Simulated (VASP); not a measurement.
A convergence study with VASP on PbO (litharge): one setting is varied, all else stays as given below, so the limit is that of these other settings. The cell's lengths are 1 % over those of the tabulated start and one atom is moved, so it is off equilibrium.

```yaml
crystal:
  lattice:
    - [4.01980, 0.00000, 0.00000]
    - [0.00000, 4.01980, 0.00000]
    - [0.00000, 0.00000, 5.07020]
  atoms:
    - { symbol: Pb, position: [0.50000, 0.00000, 0.76500] }
    - { symbol: Pb, position: [0.00000, 0.50000, 0.23500] }
    - { symbol: O, position: [0.50000, 0.50000, 0.00000] }
    - { symbol: O, position: [0.01507, 0.00000, 0.00000] }
```

Method: PBE GGA, VASP's PBE PAW potentials (set 64) (plane waves; VASP 6.6.1). The tightest run used: 1000 eV cut-off, 6×6×5 Γ-centred mesh, Gaussian smearing of 0.050 eV, potentials Pb_d O.

Gaps are read on the run's mesh, which can miss a band edge.

```tsv
setting	E (eV/atom)	pressure (GPa)	largest force (eV/Å)	gap on the mesh (eV)	plane waves
ENCUT = 250	-5.5229	-37.28	0.434	1.357	764
ENCUT = 300	-5.4288	-16.59	0.341	1.290	988
ENCUT = 350	-5.3858	-5.50	0.408	1.311	1256
ENCUT = 400	-5.3733	-0.25	0.401	1.315	1521
ENCUT = 450	-5.3666	1.68	0.394	1.309	1796
```

Question: These are the cheaper rows. Estimate the results at ENCUT = 1000, and how far the last row shown lies from them.

Answer: 
| quantity | tightest run | last row shown is off by |
|---|---|---|
| E (eV/atom) | -5.3674 | 0.0009 |
| pressure (GPa) | 2.28 | -0.60 |
| largest force (eV/Å) | 0.394 | 0.000 |
| gap on the mesh (eV) | 1.311 | -0.002 |

Left out are rungs that failed or repeat a setting and relaxations that didn't move; long series are thinned to 24 rows.

The compound is PbO in the litharge structure. The cell was not relaxed at this level, forces remain on its atoms.
